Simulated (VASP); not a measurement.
Calculation: PBE GGA, VASP's PBE PAW potentials (set 64) (plane waves; VASP).

VASP ran on this input.

### POSCAR
```
GaAs
1
    0.0000000000     2.8250000000     2.8250000000
    2.8250000000     0.0000000000     2.8250000000
    2.8250000000     2.8250000000     0.0000000000
Ga As
1 1
Direct
  0.0000000000   0.0000000000   0.0000000000
  0.2500000000   0.2500000000   0.2500000000
```

**INCAR**
```
! general
SYSTEM =GaAs
PREC   =Normal
ENCUT  =500   ! plane-wave cut-off (eV)
LREAL  =.FALSE.   ! projection in real space or not
LASPH  =.TRUE.
NBANDS =160

! electronic loop
EDIFF  =1E-8   ! SCF stop (eV)
NELM   =1   ! most electronic steps
ALGO   =Exact

! smearing
ISMEAR =0   ! Gaussian
SIGMA  =0.01   ! width (eV)

! functional
GGA    =PE

! output
LWAVE  =.TRUE.
LCHARG =.FALSE.

! other
LOPTICS=.TRUE.
```

### KPOINTS
```
Automatic mesh
0
Gamma
4 4 4
0 0 0
```

POTCAR, in this order: Ga_d_GW As_GW (PBE.64 set). Program: vasp_std. Read from the step before: WAVECAR.

The resulting files:

### OUTCAR
```
 ion  position               nearest neighbor table
   1  0.000  0.000  0.000-   2 2.45   2 2.45   2 2.45   2 2.45
   2  0.250  0.250  0.250-   1 2.45   1 2.45   1 2.45   1 2.45
  LATTYP: Found a face centered cubic cell.
 ALAT       =     5.6500000000
 Subroutine PRICEL returns:
 Original cell was already a primitive cell.
 Subroutine GETGRP returns: Found 24 space group operations
The static configuration has the point symmetry T_d .
The dynamic configuration has the point symmetry T_d .
 Subroutine INISYM returns: Found 24 space group operations
 Subroutine IBZKPT returns following result:
 Found      8 irreducible k-points:

 Following reciprocal coordinates:
            Coordinates               Weight
  0.000000  0.000000  0.000000      1.000000
  0.250000  0.000000  0.000000      8.000000
  0.500000  0.000000  0.000000      4.000000
  0.250000  0.250000  0.000000      6.000000
  0.500000  0.250000  0.000000     24.000000
 -0.250000  0.250000  0.000000     12.000000
  0.500000  0.500000  0.000000      3.000000
 -0.250000  0.500000  0.250000      6.000000
   k-points           NKPTS =      8   k-points in BZ     NKDIM =      8   number of bands    NBANDS=    160
...
```

### OSZICAR
```
       N       E                     dE             d eps       ncg     rms          rms(c)
DIA:   1    -0.806301888959E+01   -0.80630E+01    0.00000E+00     0   0.000E+00
   1 F= -.80630189E+01 E0= -.80630189E+01  d E =-.553734E-49
 imaginary and real dielectric function
```

**OUTCAR**
```


 plasma frequency squared (from intraband transitions) (eV^2)
  --------------------------------------------------------------------------------------
       0.000       0.000       0.000
       0.000       0.000      -0.000
      -0.000       0.000       0.000

 plasma frequency squared (from interband transitions, int dw w eps(2)(w)) (eV^2)
  --------------------------------------------------------------------------------------
     496.441       0.000       0.000      -0.000       0.000      -0.000
       0.000       0.000     496.441       0.000       0.000       0.000
       0.000       0.000       0.000      -0.000     496.441       0.000
```
(Selected blocks of OUTCAR.)

**OUTCAR**
```
 val. band max:        3.9141786651   @ k =   0.0000   0.0000   0.0000

 cond. band min:       4.4289019736   @ k =   0.0000   0.0000   0.0000



 k-point     1 :       0.0000    0.0000    0.0000
  band No.  band energies     occupation
      1     -10.9479      2.00000
      2     -10.9479      2.00000
      3     -10.9479      2.00000
      4     -10.8698      2.00000
      5     -10.8698      2.00000
      6      -8.8286      2.00000
      7       3.9142      2.00000
      8       3.9142      2.00000
      9       3.9142      2.00000
     10       4.4289      0.00000
     11       7.6105      0.00000
     12       7.6105      0.00000
     13       7.6105      0.00000
     14      11.5033      0.00000
     15      13.9933      0.00000
     16      13.9933      0.00000
     17      15.4353      0.00000
     18      15.4353      0.00000
     19      15.4353      0.00000
     20      18.4731      0.00000
     21      29.3380      0.00000
     22      29.3380      0.00000
     23      29.3380      0.00000
     24      30.1053      0.00000
     25      30.1053      0.00000
     26      30.1053      0.00000
     27      30.7553      0.00000
     28      30.7554      0.00000
     29      30.7554      0.00000
     30      31.2819      0.00000
     31      31.2819      0.00000
     32      39.0073      0.00000
     33      42.5864      0.00000
     34      42.5864      0.00000
     35      42.5864      0.00000
     36      42.7081      0.00000
     37      42.7081      0.00000
     38      43.6910      0.00000
     39      44.2517      0.00000
     40      44.2517      0.00000
     41      44.2517      0.00000
     42      44.4958      0.00000
     43      44.4958      0.00000
     44      44.4958      0.00000
     45      45.3847      0.00000
     46      45.3847      0.00000
     47      45.3847      0.00000
     48      46.2426      0.00000
     49      46.2426      0.00000
     50      46.2426      0.00000
     51      47.0466      0.00000
     52      47.0466      0.00000
...
```

This step diagonalises the Hamiltonian once, starting from the orbitals of the step before, with no self-consistency loop of its own. Its total energy is therefore only as good as the density those orbitals give.

The compound is GaAs in the zinc blende structure. The cell was not relaxed at this level. The k-mesh is coarse (spacing up to 0.48 per Å, 2π included), so the numbers may not be converged in it.
